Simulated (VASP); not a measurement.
These are PBE GGA, VASP's PBE PAW potentials (set 64) (plane waves; VASP 6.6.1) values and carry that method's errors.

The input files of a VASP run:

KPOINTS:
```
Automatic mesh
0
Gamma
6 6 6
0 0 0
```

**INCAR**
```
# general
SYSTEM   =  Sb2Te3
PREC     =  Accurate
ENCUT    =  400
LREAL    =  .FALSE.
LASPH    =  .TRUE.

# electronic loop
EDIFF    =  1E-6
NELM     =  100
ALGO     =  Normal
LMAXMIX  =  4

# smearing
ISMEAR   =  0
SIGMA    =  0.05

# functional
GGA      =  PE

# ions
IBRION   =  2
NSW      =  60
ISIF     =  3
EDIFFG   =  -0.02

# output
LWAVE    =  .FALSE.
LCHARG   =  .FALSE.
```

**POSCAR**
```
Sb2Te3
1.0
 10.4930863984  -2.1637838091   0.0125155668
 10.4930863984   2.1637838091   0.0125155668
 10.0424545633   0.0000000000   3.7331082978
Sb Te
2 3
Direct
  0.3969370857   0.3969370857   0.3969370857
  0.6030629143   0.6030629143   0.6030629143
  0.0000000000   0.0000000000   1.0000000000
  0.2148581136   0.2148581136   0.2148581136
  0.7851418864   0.7851418864   0.7851418864
```

POTCAR, in this order: Sb Te (PBE.64 set). Program: vasp_std.

Without a dispersion term in the relaxation, distances and binding between the weakly bound layers, chains or molecules are unreliable, and so is what depends on them. Unless said otherwise, spin-orbit coupling is left out, though it shifts the bands of the heavy elements here.

Task: What does the run give for the energy per atom (σ→0), volume per atom, band gap (on the k-mesh)?

Result: 
```yaml
energy per atom (σ→0): -3673 meV/atom
band gap (on the k-mesh): 0.14 eV
volume_per_atom: 33.87 Å^3/atom
```

File OSZICAR:
```
...
   3 F= -.18362701E+02 E0= -.18362685E+02  d E =-.194354E-03
       N       E                     dE             d eps       ncg     rms          rms(c)
DAV:   1    -0.183627688765E+02   -0.67151E-04   -0.39383E-03  1176   0.321E-01    0.349E-02
DAV:   2    -0.183627756790E+02   -0.68026E-05   -0.25465E-04  1436   0.756E-02    0.207E-02
DAV:   3    -0.183627723530E+02    0.33261E-05   -0.81613E-06  1524   0.168E-02    0.126E-02
DAV:   4    -0.183627712972E+02    0.10557E-05   -0.47859E-06  1224   0.102E-02    0.351E-03
DAV:   5    -0.183627715685E+02   -0.27127E-06   -0.43828E-07   652   0.356E-03
   4 F= -.18362772E+02 E0= -.18362755E+02  d E =-.708072E-04
```

The compound is Sb2Te3 in the tetradymite structure. This run relaxes it. Symmetry was kept, so distortions that lower it aren't found. The start is the result of an earlier pass.
